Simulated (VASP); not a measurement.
Method: PBE GGA, VASP's PBE PAW potentials (set 64) (plane waves; VASP).

Input for VASP

### KPOINTS
```
Regular mesh
0
Gamma
  10 10 10
0 0 0
```

POSCAR:
```
C
1.0
  0.0000000000   1.7314263714   1.7314263714
  1.7314263714   0.0000000000   1.7314263714
  1.7314263714   1.7314263714   0.0000000000
C
2
Direct
  0.0000000000   0.0000000000   0.0000000000
  0.2500000000   0.2500000000   0.2500000000
```

INCAR:
```
SYSTEM = C
PREC = Accurate
ENCUT = 520
EDIFF = 1E-6
NELM = 100
ALGO = Normal
LREAL = .FALSE.
LASPH = .TRUE.
ISMEAR = 0
SIGMA = 0.05
GGA = PE
LWAVE = .TRUE.
LCHARG = .FALSE.
```

POTCAR, in this order: C (PBE.64 set). Program: vasp_std.

Output of the run:

OUTCAR:
```
 ion  position               nearest neighbor table
   1  0.000  0.000  0.000-   2 1.50   2 1.50   2 1.50   2 1.50
   2  0.250  0.250  0.250-   1 1.50   1 1.50   1 1.50   1 1.50
  LATTYP: Found a face centered cubic cell.
 ALAT       =     3.4628527428
 Subroutine PRICEL returns:
 Original cell was already a primitive cell.
 Subroutine GETGRP returns: Found 48 space group operations
The static configuration has the point symmetry T_d .
 The point group associated with its full space group is O_h .
The dynamic configuration has the point symmetry T_d .
 Subroutine INISYM returns: Found 48 space group operations
 Subroutine IBZKPT returns following result:
 Found     47 irreducible k-points:

 Following reciprocal coordinates:
            Coordinates               Weight
  0.000000  0.000000  0.000000      1.000000
  0.100000  0.000000  0.000000      8.000000
  0.200000  0.000000  0.000000      8.000000
  0.300000  0.000000  0.000000      8.000000
  0.400000  0.000000  0.000000      8.000000
  0.500000  0.000000  0.000000      4.000000
  0.100000  0.100000  0.000000      6.000000
  0.200000  0.100000  0.000000     24.000000
  0.300000  0.100000  0.000000     24.000000
  0.400000  0.100000  0.000000     24.000000
  0.500000  0.100000  0.000000     24.000000
 -0.400000  0.100000  0.000000     24.000000
 -0.300000  0.100000  0.000000     24.000000
 -0.200000  0.100000  0.000000     24.000000
 -0.100000  0.100000  0.000000     12.000000
  0.200000  0.200000  0.000000      6.000000
  0.300000  0.200000  0.000000     24.000000
  0.400000  0.200000  0.000000     24.000000
  0.500000  0.200000  0.000000     24.000000
 -0.400000  0.200000  0.000000     24.000000
 -0.300000  0.200000  0.000000     24.000000
 -0.200000  0.200000  0.000000     12.000000
  0.300000  0.300000  0.000000      6.000000
...
```

**OSZICAR**
```
       N       E                     dE             d eps       ncg     rms          rms(c)
DAV:   1    -0.637742111525E+00   -0.63774E+00   -0.53437E+03   800   0.996E+02
DAV:   2    -0.187320108959E+02   -0.18094E+02   -0.16296E+02  1184   0.109E+02
DAV:   3    -0.188631433054E+02   -0.13113E+00   -0.13113E+00   776   0.113E+01
DAV:   4    -0.188636894394E+02   -0.54613E-03   -0.54613E-03  1112   0.510E-01
DAV:   5    -0.188636907967E+02   -0.13573E-05   -0.13573E-05   784   0.123E-02    0.623E+00
DAV:   6    -0.182454678348E+02    0.61822E+00   -0.46945E-01   784   0.561E+00    0.375E+00
DAV:   7    -0.180379413504E+02    0.20753E+00   -0.50853E-01   872   0.595E+00    0.915E-01
DAV:   8    -0.180393330541E+02   -0.13917E-02   -0.18388E-03   776   0.514E-01    0.526E-02
DAV:   9    -0.180393391349E+02   -0.60808E-05   -0.13796E-04  1048   0.105E-01    0.282E-02
DAV:  10    -0.180393509999E+02   -0.11865E-04   -0.11759E-05   792   0.413E-02    0.730E-03
DAV:  11    -0.180393508402E+02    0.15978E-06   -0.29287E-08   504   0.208E-03
   1 F= -.18039351E+02 E0= -.18039351E+02  d E =-.183733E-19
```

**OUTCAR**
```
------------------------ aborting loop because EDIFF is reached ----------------------------------------
  FORCE on cell =-STRESS in cart. coord.  units (eV):
  Direction    XX          YY          ZZ          XY          YZ          ZX
  --------------------------------------------------------------------------------------
  Total        3.1530745      3.1530745      3.1530745      0.0000000     -0.0000000      0.0000000
  in kB      486.6343160    486.6343160    486.6343160      0.0000000     -0.0000000      0.0000000
  external PRESSURE =     486.6343160 kB  Pullay stress =       0.0000000 kB
  volume of cell :       10.38
      direct lattice vectors                 reciprocal lattice vectors
     0.000000000  1.731426371  1.731426371    -0.288779245  0.288779245  0.288779245
     1.731426371  0.000000000  1.731426371     0.288779245 -0.288779245  0.288779245
     1.731426371  1.731426371  0.000000000     0.288779245  0.288779245 -0.288779245
 POSITION                                       TOTAL-FORCE (eV/Angst)
 -----------------------------------------------------------------------------------
      0.00000      0.00000      0.00000         0.000000      0.000000      0.000000
      0.86571      0.86571      0.86571        -0.000000     -0.000000     -0.000000
 -----------------------------------------------------------------------------------
    total drift:                               -0.000000     -0.000000     -0.000000
  FREE ENERGIE OF THE ION-ELECTRON SYSTEM (eV)
  ---------------------------------------------------
  free  energy   TOTEN  =       -18.0393508402 eV

  energy  without entropy=      -18.0393508402  energy(sigma->0) =      -18.03935084
```
(Selected blocks of OUTCAR.)

OUTCAR:
```
 val. band max:       11.0561290273   @ k =   0.0000   0.0000   0.0000

 cond. band min:      15.4177445833   @ k =   0.4000   0.4000   0.0000


 Fermi energy:        11.3564038192

 k-point     1 :       0.0000    0.0000    0.0000
  band No.  band energies     occupation
      1     -11.6507      2.00000
      2      11.0561      2.00000
      3      11.0561      2.00000
      4      11.0561      2.00000
      5      16.8913      0.00000
      6      16.8913      0.00000
      7      16.8913      0.00000
      8      26.4792      0.00000

 k-point     2 :       0.1000    0.0000    0.0000
  band No.  band energies     occupation
      1     -11.3568      2.00000
      2       9.2566      2.00000
      3      10.5640      2.00000
      4      10.5640      2.00000
      5      17.5374      0.00000
      6      17.5374      0.00000
      7      17.9857      0.00000
      8      26.6102      0.00000

 k-point     3 :       0.2000    0.0000    0.0000
  band No.  band energies     occupation
      1     -10.4796      2.00000
      2       5.8445      2.00000
      3       9.6097      2.00000
      4       9.6097      2.00000
      5      18.7616      0.00000
      6      18.7616      0.00000
      7      19.4803      0.00000
      8      26.9550      0.00000

 k-point     4 :       0.3000    0.0000    0.0000
  band No.  band energies     occupation
      1      -9.0362      2.00000
      2       2.2314      2.00000
      3       8.7563      2.00000
      4       8.7563      2.00000
      5      19.6106      0.00000
      6      19.6106      0.00000
      7      20.4602      0.00000
      8      27.3343      0.00000

 k-point     5 :       0.4000    0.0000    0.0000
  band No.  band energies     occupation
      1      -7.0846      2.00000
      2      -1.1201      2.00000
      3       8.2067      2.00000
      4       8.2067      2.00000
      5      19.8682      0.00000
      6      19.8682      0.00000
      7      20.9794      0.00000
...
```

The compound is C in the diamond structure. The cell is compressed, not at PBE's equilibrium volume: the external pressure is 48.7 GPa. The energy and the bands belong to this compressed cell.
